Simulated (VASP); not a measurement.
These are modified Becke-Johnson potential (mBJ), VASP's PBE PAW potentials (set 64) (plane waves; VASP) values and carry that method's errors.

A VASP calculation is set up with these files.

**KPOINTS_OPT**
```
k-points along high-symmetry lines
15
Line-mode
Reciprocal
  0.000000   0.000000   0.000000 ! GAMMA
  0.500000   0.500000   0.000000 ! S

  0.000000   0.000000   0.000000 ! GAMMA
  0.000000   0.000000   0.500000 ! Z

  0.000000   0.000000   0.000000 ! GAMMA
  0.500000   0.000000   0.000000 ! X

  0.000000   0.000000   0.000000 ! GAMMA
  0.000000   0.500000   0.000000 ! Y

  0.000000   0.000000   0.000000 ! GAMMA
  0.500000   0.000000   0.500000 ! U

  0.000000   0.000000   0.000000 ! GAMMA
  0.000000   0.500000   0.500000 ! T

  0.500000   0.500000   0.000000 ! S
  0.500000   0.500000   0.500000 ! R

  0.000000   0.000000   0.500000 ! Z
  0.500000   0.500000   0.500000 ! R
```

**INCAR**
```
! general
SYSTEM =GaP
PREC   =Accurate
ENCUT  =400
LREAL  =F
LASPH  =T   ! aspherical one-centre terms

! electronic loop
EDIFF  =1E-6
NELM   =200   ! most electronic steps
ALGO   =Normal
LMAXMIX=4
LMIXTAU=T

! smearing
ISMEAR =0   ! Gaussian
SIGMA  =0.05

! functional
METAGGA=MBJ

! ions
ISIF   =0

! output
LWAVE  =F
LCHARG =F
LORBIT =11
```

File POSCAR:
```
GaP
5.2814050
  0.7501887428   0.0000000000   0.0000000000
  0.0000000000   0.7501887428   0.0000000000
  0.0000000000   0.0000000000   0.9999999349
Ga P
2 2
Direct
  0.0000000000   0.0000000000   0.0000000000
  0.5000000000   0.5000000000   0.5000000000
  0.5000000000   0.0000000000   0.2500000000
  0.0000000000   0.5000000000   0.7500000000
```

**KPOINTS**
```
Automatic mesh
0
Gamma
6 6 4
0 0 0
```

POTCAR, in this order: Ga_d P (PBE.64 set). Program: vasp_std. Read from the step before: WAVECAR.

What VASP printed:

**OSZICAR**
```
       N       E                     dE             d eps       ncg     rms          rms(c)
DAV:   1     0.261025202380E+03    0.26103E+03   -0.47613E+00  1740   0.311E+01    0.192E+00
DAV:   2     0.260877594767E+03   -0.14761E+00   -0.28739E+00  1486   0.138E+01    0.448E+00
DAV:   3     0.261022585371E+03    0.14499E+00   -0.14346E-01  1564   0.355E+00    0.402E+00
DAV:   4     0.262146333237E+03    0.11237E+01   -0.16220E-01  1802   0.434E+00    0.236E+00
DAV:   5     0.262645680590E+03    0.49935E+00   -0.12124E-01  1350   0.261E+00    0.145E+00
DAV:   6     0.263033953701E+03    0.38827E+00   -0.36552E-02  1350   0.121E+00    0.703E-01
DAV:   7     0.263224296194E+03    0.19034E+00   -0.67227E-03  1458   0.646E-01    0.292E-01
DAV:   8     0.263197464435E+03   -0.26832E-01   -0.53819E-03  1350   0.532E-01    0.165E-01
DAV:   9     0.263088066996E+03   -0.10940E+00   -0.32896E-03  1370   0.535E-01    0.481E-02
DAV:  10     0.263092189814E+03    0.41228E-02   -0.16161E-04  1600   0.933E-02    0.520E-02
DAV:  11     0.263096109006E+03    0.39192E-02   -0.15324E-05  1228   0.251E-02    0.497E-02
DAV:  12     0.263096254304E+03    0.14530E-03   -0.73723E-06  1454   0.299E-02    0.483E-02
DAV:  13     0.263084520625E+03   -0.11734E-01   -0.26214E-04  1860   0.239E-01    0.204E-01
DAV:  14     0.263077368207E+03   -0.71524E-02   -0.14238E-04  1356   0.886E-02    0.127E-01
DAV:  15     0.263080208440E+03    0.28402E-02   -0.72971E-05  1610   0.479E-02    0.498E-02
DAV:  16     0.263080146600E+03   -0.61840E-04   -0.65775E-06  1464   0.166E-02    0.339E-02
DAV:  17     0.263080230499E+03    0.83899E-04   -0.20116E-06  1126   0.130E-02    0.253E-02
DAV:  18     0.263079008760E+03   -0.12217E-02   -0.20463E-06  1128   0.102E-02    0.168E-02
DAV:  19     0.263079126147E+03    0.11739E-03   -0.86849E-07   768   0.107E-02    0.759E-03
DAV:  20     0.263079253048E+03    0.12690E-03   -0.10772E-06   762   0.111E-02    0.149E-03
DAV:  21     0.263078933624E+03   -0.31942E-03   -0.25118E-07   726   0.501E-03    0.889E-04
DAV:  22     0.263078867555E+03   -0.66069E-04   -0.91419E-08   726   0.247E-03    0.178E-03
DAV:  23     0.263078743461E+03   -0.12409E-03   -0.26133E-08   708   0.157E-03    0.629E-04
DAV:  24     0.263078766148E+03    0.22687E-04   -0.12178E-08   714   0.982E-04    0.379E-04
DAV:  25     0.263078806151E+03    0.40003E-04   -0.14755E-08   702   0.156E-03    0.776E-04
DAV:  26     0.263078883109E+03    0.76958E-04   -0.52120E-09   702   0.733E-04    0.232E-04
DAV:  27     0.263078891805E+03    0.86959E-05   -0.15280E-09   702   0.357E-04    0.161E-04
DAV:  28     0.263078916145E+03    0.24340E-04   -0.67899E-10   714   0.212E-04    0.678E-05
DAV:  29     0.263078938888E+03    0.22744E-04   -0.36536E-10   702   0.170E-04    0.198E-05
DAV:  30     0.263078938127E+03   -0.76129E-06   -0.24630E-10   714   0.151E-04
   1 F= 0.26307894E+03 E0= 0.26307894E+03  d E =-.405136E-12
       N       E                     dE             ncg
       N       E                     dE             ncg
       N       E                     dE             ncg
       N       E                     dE             ncg
```

**OUTCAR**
```
------------------------ aborting loop because EDIFF is reached ----------------------------------------
  volume of cell :       82.91
      direct lattice vectors                 reciprocal lattice vectors
     3.962050577  0.000000000  0.000000000     0.252394557  0.000000000  0.000000000
     0.000000000  3.962050577  0.000000000     0.000000000  0.252394557  0.000000000
     0.000000000  0.000000000  5.281404656     0.000000000  0.000000000  0.189343568
  FREE ENERGIE OF THE ION-ELECTRON SYSTEM (eV)
  ---------------------------------------------------
  free  energy   TOTEN  =       263.0789381272 eV

  energy  without entropy=      263.0789381272  energy(sigma->0) =      263.07893813

     CMBJ =    1.0000

     CMBJA=   -0.0120

     CMBJB=    1.0230

     CMBJE=    0.5000

    CMBJ =    1.2169

 total charge

# of ion       s       p       d       tot
------------------------------------------
    1        0.738   0.686  10.017  11.441
    2        0.738   0.686  10.017  11.441
    3        0.992   1.565   0.000   2.557
    4        0.992   1.565   0.000   2.557
--------------------------------------------------
tot          3.461   4.501  20.034  27.996
```
(Selected blocks of OUTCAR.)

### OUTCAR
```
 val. band max:        4.4866346832   @ k =   0.0000   0.0000   0.0000

 cond. band min:       6.4038195826   @ k =   0.0000   0.0000   0.2500


 Fermi energy:         4.7102227195

 k-point     1 :       0.0000    0.0000    0.0000
  band No.  band energies     occupation
      1     -10.4386      2.00000
      2     -10.3359      2.00000
      3     -10.3359      2.00000
      4     -10.3226      2.00000
      5     -10.2765      2.00000
      6     -10.2765      2.00000
      7     -10.2368      2.00000
      8     -10.2040      2.00000
      9     -10.1878      2.00000
     10     -10.1653      2.00000
     11      -7.7943      2.00000
     12      -4.8818      2.00000
     13      -1.7037      2.00000
     14       1.5680      2.00000
     15       1.5680      2.00000
     16       4.1641      2.00000
     17       4.1641      2.00000
     18       4.4866      2.00000
     19       6.5119      0.00000
     20       6.5763      0.00000
     21       6.9974      0.00000
     22       8.8395      0.00000

 k-point     2 :       0.1667    0.0000    0.0000
  band No.  band energies     occupation
      1     -10.4317      2.00000
      2     -10.3488      2.00000
      3     -10.3317      2.00000
      4     -10.3170      2.00000
      5     -10.2821      2.00000
      6     -10.2802      2.00000
      7     -10.2312      2.00000
      8     -10.2031      2.00000
      9     -10.1885      2.00000
     10     -10.1692      2.00000
     11      -7.5741      2.00000
     12      -4.9060      2.00000
     13      -1.6602      2.00000
     14       1.0093      2.00000
     15       1.7480      2.00000
     16       2.7955      2.00000
     17       3.9088      2.00000
     18       4.0334      2.00000
     19       6.7338      0.00000
     20       7.7538      0.00000
     21       7.9698      0.00000
     22       9.1435      0.00000

 k-point     3 :       0.3333    0.0000    0.0000
  band No.  band energies     occupation
      1     -10.4169      2.00000
...
```

mBJ is a potential without an energy functional, so only the levels count.

The compound is GaP in the zinc blende structure. This cell is a film held at an in-plane strain of +3 % and +3 %.
